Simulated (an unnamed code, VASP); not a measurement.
# TcTe2: VASP beside the unnamed code

One calculation is typed for both programs; each brings its own data sets. How far apart do they land? The structure shown is the end of the unnamed-code relaxation below.

Method: plane waves, with VASP 6.6.1 beside it; PBEsol, in the unnamed code.

## 1. The starting structure

The cell holds 3 atoms: 1 Tc and 2 Te. Its edges and angles: a = 3.617 Å, b = 3.617 Å, c = 31.232 Å, α = 90.0°, β = 90.0°, γ = 120.0°. Vacuum lies along c. The height across the vacuum is the one that the program set for its solve, not the one typed.

## 2. The unnamed code: relaxation, PBEsol

The unnamed code runs on its default PAW (the set named soft_2) files.

This run makes the geometry at which the two programs are then compared.

The input, input.yaml:

```yaml
crystal:
  lattice:
    - [3.7204, 0.0, 0.0]
    - [-1.8602, 3.2219609122, 0.0]
    - [0.0, 0.0, 19.344293448]
  atoms:
    - { symbol: Tc, position: [0.0, 0.0, 0.5] }
    - { symbol: Te, position: [0.3333333333, 0.6666666667, 0.5960440445] }
    - { symbol: Te, position: [0.3333333333, 0.6666666667, 0.4039559555] }
  periodic: [true, true, false]
kpoints:
  mp_grid: { grid: [6, 6, 1] }
hamiltonian:
  xc: pbesol
scf:
  occupations: { method: fermi_dirac, width: 0.02 }
relax:
  f_tol: 0.01
  max_steps: 80
  cell: {}
```

Run with:

```sh
$ dft run input.yaml --threads 8 --pin off --max-ram 14745MiB --backend cpu --events-out ev --progress --plain --runs-dir out
```

Numbers of over 12 decimals in the logs are rounded to 6 here.

What it wrote:

```text
Warning: crystal.periodic: the lattice vector that does not repeat stood 0.000° off the slab's normal, 19.344 Å along it as the deck builds it. The run solves the slab on a vector along the normal, 31.232 Å long, with every atom where it was (on the deck's vector they left 15.63 Å outside them, and the widest stretch free of ions among them is 1.86 Å). A fractional position that the run reports is one of the run's ce [...]
crystal.periodic: the lattice vector that does not repeat stood 0.000° off the slab's normal, 19.344 Å along it as the deck builds it. The run solves the slab on a vector along the normal, 31.232 Å long, with every atom where it was (on the deck's vector they left 15.63 Å outside them, and the widest stretch free of ions among them is 1.86 Å). A fractional position that the run reports is one of the run's cell, which [...]
Engine: dft, aarch64-unknown-linux-gnu
Pseudopotentials: kind: paw
Pseudopotential: Tc, paw, valence charge 15, recommended cutoff 500 eV (normal), Tc.paw
Pseudopotential: Te, paw, valence charge 16, recommended cutoff 420 eV (normal), Te.paw
Functional definition: PBEsol
  exchange = pbesol_x
  correlation = pbesol_c
Crystal: 3 atoms, lattice volume = 374.373 Å³
Basis set: ecut = 500 eV, 9473 PW (Γ), exchange–correlation on 60×60×480 points (8 copies of the dense FFT grid, shifted against one another)
Bands: 29, of which v1, the nominal top of the filled ones, is band 24 counted from 1 (23 counted from 0)
Symmetry: 12 space group operations
Space group: P-6m2 (ITA 187), of the structure as read, at distance tolerance 7.2e-5 Å
k-points: 7 of 36 (time reversal used)
Non-local potential: Tc, projectors of the file, l = 0: 3, l = 1: 3, l = 2: 2, l = 3: 2
Non-local potential: Te, projectors of the file, l = 0: 2, l = 1: 2, l = 2: 2, l = 3: 2
PAW form: soft (Blöchl's): semilocal exchange-correlation on the pseudo side does not see the compensation charge
PAW frozen core: Tc, regenerated for the run's functional, and the local potential with it (the file was generated under x = pbe(κ = 0.804, μ = 0.219515), c = pbe(β = 0.066725))
PAW frozen core: Te, regenerated for the run's functional, and the local potential with it (the file was generated under x = pbe(κ = 0.804, μ = 0.219515), c = pbe(β = 0.066725))
PAW one-centre angular grid: Tc, 590 points (default); XC on 64 Gauss nodes
PAW one-centre angular grid: Te, 590 points (default); XC on 64 Gauss nodes
Initial density: superposition of atomic densities (neutral atoms: chi_scale 0, normalization atom)
Initial wavefunctions: pseudopotential atomic-orbital guess
Functional: x = pbesol(κ = 0.804, μ = 0.123457), c = pbesol(β = 0.046)
SCF iter   1: F=—  HF=-19141.787807 eV  |F-HF|=—  |Δ(HF+E_count)|=         —  Δρ=3.38e-2  dr2=1.74e1  ethr=3.10e-3  ⟨swp⟩=16.4  Hψ=1469  notcnv=0
[...]
Crystal: 3 atoms, lattice volume = 353.486 Å³
Basis set: ecut = 500 eV, 9089 PW (Γ), exchange–correlation on 60×60×480 points (8 copies of the dense FFT grid, shifted against one another)
iter 1 solved again at ethr=1.61e-4 eV; its pass at ethr=3.10e-3 eV (dr2=7.59e-2 eV) is discarded
SCF iter   1: F=—  HF=-19140.816203 eV  |F-HF|=—  |Δ(HF+E_count)|=         —  Δρ=2.61e-3  dr2=7.63e-2  ethr=1.61e-4  ⟨swp⟩=2.7  Hψ=1484  notcnv=0
preconditioner: auto → LDOS  [insulator: Δε(μ)=0.228 eV  Ē_g=7.710 eV  σ=0.020 eV  W_gap=0.67  n_scr=18 (ndim 8)  ℏωp=8.6 eV  f_vac=0.762  D(μ)=1.85/eV (n_scr^D=8)  ε∞_Penn≈2.2  β→1.0]
SCF iter   2: F=—  HF=-19140.817573 eV  |F-HF|=—  |Δ(HF+E_count)|=   1.37e-3  Δρ=2.88e-3  dr2=9.46e-2  ethr=1.61e-4  ⟨swp⟩=4.4  Hψ=385  notcnv=0
SCF iter   3: F=—  HF=-19140.806748 eV  |F-HF|=—  |Δ(HF+E_count)|=   1.08e-2  Δρ=3.94e-4  dr2=4.40e-4  ethr=1.61e-4  ⟨swp⟩=3.9  Hψ=373  notcnv=0  defer=3
SCF iter   4: F=—  HF=-19140.806398 eV  |F-HF|=—  |Δ(HF+E_count)|=   3.49e-4  Δρ=1.02e-4  dr2=4.56e-5  ethr=9.36e-7  ⟨swp⟩=3.7  Hψ=513  notcnv=0  defer=5
SCF iter   5: F=—  HF=-19140.806475 eV  |F-HF|=—  |Δ(HF+E_count)|=   7.64e-5  Δρ=1.85e-5  dr2=6.52e-7  ethr=9.70e-8  ⟨swp⟩=3.6  Hψ=427  notcnv=0  defer=5
SCF iter   6: F=-19140.806479 eV  HF=-19140.806478 eV  |F-HF|=2.06e-7  |Δ(HF+E_count)|=   3.62e-6  Δρ=5.68e-6  dr2=1.48e-7  ethr=6.38e-10  ⟨swp⟩=7.3  Hψ=936  notcnv=0
SCF 3 converged in 6 iterations: F = -19140.806479 eV  dr2 = 1.48e-7
relax step   3: F+E_penalty+E_count = -19140.80647860 eV  Δ(F+E_penalty+E_count) = -4.462e-2 eV  max|allowed force component| = 2.659e-1 eV/Å  Δτ_max = 0.0282 Å  P = +0.537 N/m  Ω = 353.486 Å³  energy of the carried Pulay correction = +2.604e-4 eV  fix = [c, alpha, beta]  reactions: c +0.000 N/m  (6 SCF iters, dr2 threshold 3.00e-7 eV, accepted)
[...]
relax step   4: F+E_penalty+E_count = -19140.81074870 eV  Δ(F+E_penalty+E_count) = -4.270e-3 eV  max|allowed force component| = 6.032e-2 eV/Å  Δτ_max = 0.0238 Å  P = +0.042 N/m  Ω = 352.567 Å³  energy of the carried Pulay correction = +2.722e-4 eV  fix = [c, alpha, beta]  reactions: c +0.000 N/m  (5 SCF iters, dr2 threshold 3.00e-7 eV, accepted)
[...]
relax step   5: F+E_penalty+E_count = -19140.81115787 eV  Δ(F+E_penalty+E_count) = -4.092e-4 eV  max|allowed force component| = 3.427e-3 eV/Å  Δτ_max = 0.0063 Å  P = -0.027 N/m  Ω = 353.770 Å³  energy of the carried Pulay correction = +2.568e-4 eV  fix = [c, alpha, beta]  reactions: c -0.000 N/m  (4 SCF iters, dr2 threshold 2.27e-7 eV, accepted)
[...]
relax step   6: F+E_penalty+E_count = -19140.81100849 eV  Δ(F+E_penalty+E_count) = +1.494e-4 eV  max|allowed force component| = 3.346e-3 eV/Å  Δτ_max = 0.0000 Å  P = -0.031 N/m  Ω = 353.770 Å³  fix = [c, alpha, beta]  reactions: c -0.000 N/m  stress off target by 3.09e-2 N/m on what of the cell is left free  SCF on the basis re-selected at this cell (its energy is not comparable with the rows above)  (6 SCF iters)
basis re-selected at this cell: Δ(F+E_penalty+E_count) = +1.494e-4 eV, ΔP = -0.004 N/m vs the last step (what re-selecting the basis moved, of the pressure what is left beyond the Pulay correction that the steps carried, after the strain that the cell walked since its last selection, with what the two solves' SCF thresholds leave and, on support functions, any second-order correction that the steps lacked; it is no measure of the basis error at this ecutwfc). The dense FFT grid was sized anew with the basis: this SCF ran on 27×27×240 points, the steps before it on 30×30×240, so part of this shift can come from that change (see relax.cell in the input reference). [rest of the remark cut]
SCF converged after 6 iterations
Free energy (F): -19140.811008 eV
Harris-Foulkes:  -19140.811008 eV  (|F-HF|=8.73e-11)
Internal energy: -19140.808885 eV  (E = F + TS)
E sigma→0 (E₀):  -19140.809947 eV
Entropy (-TS):   -0.002124 eV (-0.708 meV/atom)
Fermi energy:    -4.025022 eV
--- Per-component energies (eV) ---
  E_band       = -1404.359652
  E_kinetic    = 989.875114
  E_local      = -112042.458729  (includes V_loc(G=0)·N_el)
  E_nonlocal   = -326.451475
  E_hartree    = 55680.857136
  E_xc         = -485.141377
  E_vxc        = -503.059996  (∫ρ·V_xc dr)
  E_paw        = -12390.256025  (= ΣΔE_a)
  E_vpaw       = -883.978685  (= ΣTr[D̂ρ^β])
  E_aug_tail   = -0.000086  (compensation charges beyond the density's cutoff)
  E_ewald      = 49431.790083
  E_core_change = 0.976475  (= ΣΔE_core)
  E_smearing   = -0.002124  (= −TS)
  E_closure    = -0.000000  (closes the sum)
  Σ components = -19140.811008   (vs F -19140.811008, Δ=0.00e0)
--- Forces (eV/Å), atoms counted from 1 ---
  atom   1  Tc    -0.00000000    -0.00000000    -0.00000000
  atom   2  Te    -0.00000000    -0.00000000    -0.00334611
  atom   3  Te    -0.00000000    -0.00000000     0.00334611
  max |Σ_I F_I| component: 2.57e-16 eV/Å
--- 2D stress c σ (N/m, compression-positive) ---
       -0.030938       0.000000       0.000000
        0.000000      -0.030938       0.000000
        0.000000       0.000000      -0.000000
  P = ½ c Tr σ = -0.0309 N/m
--- Relaxed structure (5 steps of the walk, 5 accepted, 1 SCFs on fresh bases) ---
  F+E_penalty+E_count = -19140.81100849 eV   max|allowed force component| = 3.346e-3 eV/Å   (the final SCF, on the basis selected at the relaxed cell)
  cell:  # Å, volume = 353.7699 Å³
    - [3.616579, 0, 0]
    - [-1.808289, 3.132049, 0]
    - [0, 0, 31.231617]
  atoms:
    - { symbol: Tc, position: [0, -4.1119371285046026e-17, 0.309691] }
    - { symbol: Te, position: [0.333333, 0.666667, 0.362566] }
    - { symbol: Te, position: [0.333333, 0.666667, 0.256816] }
```

Run time: 6.5 s. Hardware: 8 threads of Arm Neoverse V2, shared host; peak memory 0.89 GiB.

Reading the cycles: dr2 is the Hartree energy of the density residual (eV), the measure of convergence; HF is the Harris–Foulkes estimate of the energy, which meets the free energy F at convergence.

(Part 1 of 2 ends here.)

[Lines on the potential files, build, host, timing and source positions are cut from VASP's logs without a mark.]

[Logs are printed without paths, hosts, clocks, repeated set-up lines and the standing remarks that a program may print on its own settings, such as how far it seeks lower states.]

[Hosts, paths, dates, database ids (printed as entryN), source tags and the programs' standing remarks are cut or masked in the printed files.]

[VASP runs that did not converge can be left out without a line of their own.]
